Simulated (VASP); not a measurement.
Output of a VASP run:

**OSZICAR**
```
...
DAV:   2    -0.245413522903E+02   -0.19311E+03   -0.19119E+03  5224   0.353E+02
DAV:   3    -0.423947051833E+02   -0.17853E+02   -0.17414E+02  7224   0.102E+02
DAV:   4    -0.428509100221E+02   -0.45620E+00   -0.45592E+00  6208   0.164E+01
DAV:   5    -0.428716285007E+02   -0.20718E-01   -0.20717E-01  7352   0.284E+00    0.148E+01
DAV:   6    -0.362015875189E+02    0.66700E+01   -0.40524E+01  6104   0.619E+01    0.104E+01
DAV:   7    -0.337371845736E+02    0.24644E+01   -0.17654E+01  6536   0.279E+01    0.591E+00
DAV:   8    -0.327456882966E+02    0.99150E+00   -0.47445E+00  6096   0.166E+01    0.321E+00
DAV:   9    -0.331603875109E+02   -0.41470E+00   -0.95602E-01  4608   0.807E+00    0.157E+00
DAV:  10    -0.333238530221E+02   -0.16347E+00   -0.52003E-01  5368   0.590E+00    0.390E-01
DAV:  11    -0.333930394694E+02   -0.69186E-01   -0.80851E-02  5264   0.237E+00    0.344E-01
DAV:  12    -0.333954560266E+02   -0.24166E-02   -0.15474E-02  4656   0.124E+00    0.191E-01
DAV:  13    -0.334015411527E+02   -0.60851E-02   -0.87956E-03  5160   0.105E+00    0.509E-02
DAV:  14    -0.334023468076E+02   -0.80565E-03   -0.98383E-04  4832   0.403E-01    0.262E-02
DAV:  15    -0.334025091702E+02   -0.16236E-03   -0.37909E-04  6544   0.174E-01    0.169E-02
DAV:  16    -0.334025244006E+02   -0.15230E-04   -0.93787E-05  5408   0.928E-02    0.843E-03
DAV:  17    -0.334025361721E+02   -0.11771E-04   -0.54105E-06  3032   0.297E-02    0.522E-03
DAV:  18    -0.334025388522E+02   -0.26800E-05   -0.16209E-06  2912   0.136E-02
   1 F= -.33402539E+02 E0= -.33402585E+02  d E =-.334025E+02
       N       E                     dE             d eps       ncg     rms          rms(c)
DAV:   1    -0.334414127673E+02   -0.38877E-01   -0.55301E+00  4608   0.112E+01    0.157E+00
DAV:   2    -0.334637126943E+02   -0.22300E-01   -0.23104E-01  5024   0.342E+00    0.759E-01
DAV:   3    -0.334705334291E+02   -0.68207E-02   -0.16367E-02  6464   0.119E+00    0.414E-01
DAV:   4    -0.334702698299E+02    0.26360E-03   -0.31711E-03  5648   0.388E-01    0.361E-01
DAV:   5    -0.334705006389E+02   -0.23081E-03   -0.23578E-03  5592   0.371E-01    0.787E-02
DAV:   6    -0.334705018324E+02   -0.11935E-05   -0.26424E-04  4856   0.164E-01    0.244E-02
DAV:   7    -0.334705372087E+02   -0.35376E-04   -0.96780E-05  4952   0.941E-02    0.316E-02
DAV:   8    -0.334705138826E+02    0.23326E-04   -0.73498E-05  4736   0.794E-02    0.391E-03
DAV:   9    -0.334705568898E+02   -0.43007E-04   -0.27100E-05  4552   0.510E-02    0.316E-03
DAV:  10    -0.334705595034E+02   -0.26136E-05   -0.99597E-07  2472   0.933E-03
   2 F= -.33470560E+02 E0= -.33470656E+02  d E =-.680207E-01
       N       E                     dE             d eps       ncg     rms          rms(c)
DAV:   1    -0.334725412120E+02   -0.19843E-02   -0.20140E+00  4608   0.679E+00    0.857E-01
DAV:   2    -0.334797468224E+02   -0.72056E-02   -0.84136E-02  5080   0.210E+00    0.449E-01
DAV:   3    -0.334825564685E+02   -0.28096E-02   -0.55544E-03  6296   0.719E-01    0.246E-01
DAV:   4    -0.334824886032E+02    0.67865E-04   -0.11229E-03  5536   0.230E-01    0.206E-01
DAV:   5    -0.334825780769E+02   -0.89474E-04   -0.79906E-04  5712   0.219E-01    0.455E-02
DAV:   6    -0.334825650142E+02    0.13063E-04   -0.11388E-04  4800   0.106E-01    0.123E-02
DAV:   7    -0.334825936154E+02   -0.28601E-04   -0.54612E-05  4848   0.682E-02    0.195E-02
DAV:   8    -0.334825889670E+02    0.46484E-05   -0.22359E-05  4024   0.440E-02
   3 F= -.33482589E+02 E0= -.33482667E+02  d E =-.800501E-01
```

**OUTCAR**
```
------------------------ aborting loop because EDIFF is reached ----------------------------------------
  FORCE on cell =-STRESS in cart. coord.  units (eV):
  Direction    XX          YY          ZZ          XY          YZ          ZX
  --------------------------------------------------------------------------------------
  Total       -0.0595999     -0.0595999     -0.0557778     -0.0000000      0.0000000     -0.0000000
  in kB       -1.5859492     -1.5859496     -1.4842446     -0.0000000      0.0000000     -0.0000000
  external PRESSURE =      -1.5520478 kB  Pullay stress =       0.0000000 kB
  volume of cell :       60.21
      direct lattice vectors                 reciprocal lattice vectors
     3.426837543  0.000000000  0.000000000     0.291814242  0.168479010  0.000000000
    -1.713418772  2.967728745  0.000000000     0.000000000  0.336958019  0.000000000
     0.000000000  0.000000000  5.920369633     0.000000000  0.000000000  0.168908373
 POSITION                                       TOTAL-FORCE (eV/Angst)
 -----------------------------------------------------------------------------------
      0.00000      0.00000      0.00000         0.000000      0.000000      0.000000
     -0.00000      1.97849      1.40263        -0.000000      0.000000     -0.009397
      1.71342      0.98924      4.51774         0.000000      0.000000      0.009397
 -----------------------------------------------------------------------------------
    total drift:                                0.000000      0.000000      0.000000
  FREE ENERGIE OF THE ION-ELECTRON SYSTEM (eV)
  ---------------------------------------------------
  free  energy   TOTEN  =       -33.4825889670 eV

  energy  without entropy=      -33.4828226971  energy(sigma->0) =      -33.48266688

 reached required accuracy - stopping structural energy minimisation
```
(Selected blocks of OUTCAR.)

**POSCAR**
```
TiS2
1
    3.4268375433     0.0000000000     0.0000000000
   -1.7134187716     2.9677287445     0.0000000000
    0.0000000000     0.0000000000     5.9203696329
Ti S
1 2
Direct
  0.0000000000   0.0000000000   0.0000000000
  0.3333330000   0.6666670000   0.2500000000
  0.6666670000   0.3333330000   0.7500000000
```

Task: Write an INCAR and KPOINTS that could have produced this output.

Result: This is not unique; one that fits is the input of the run itself, r2SCAN meta-GGA, plane waves, VASP's PBE PAW potentials (set 64).

**INCAR**
```
LWAVE = .FALSE.
NSW = 20   # most ionic steps
NELM = 100   # most electronic steps
EDIFFG = -0.03   # ionic stop
ENCUT = 400
ISIF = 2   # forces and stress, cell fixed
LCHARG = .FALSE.
SIGMA = 0.1   # width (eV)
LREAL = .FALSE.   # projection in real space or not
NELMIN = 4
EDIFF = 1E-5
ISMEAR = 1
LMAXMIX = 4   # l cut-off of mixed one-centre charges
PREC = Normal
ALGO = Normal   # blocked Davidson
METAGGA = R2SCAN
LASPH = .TRUE.   # aspherical one-centre terms
IBRION = 2
SYSTEM = TiS2
LMIXTAU = .TRUE.
```

### KPOINTS
```
Automatic mesh
0
Gamma
14 14 7
0 0 0
```

POTCAR, in this order: Ti_sv S (PBE.64 set). Program: vasp_std.

The compound is TiS2 in the 1T layered structure. This run relaxes the ions in a fixed cell. Symmetry was kept, so distortions that lower it aren't found.
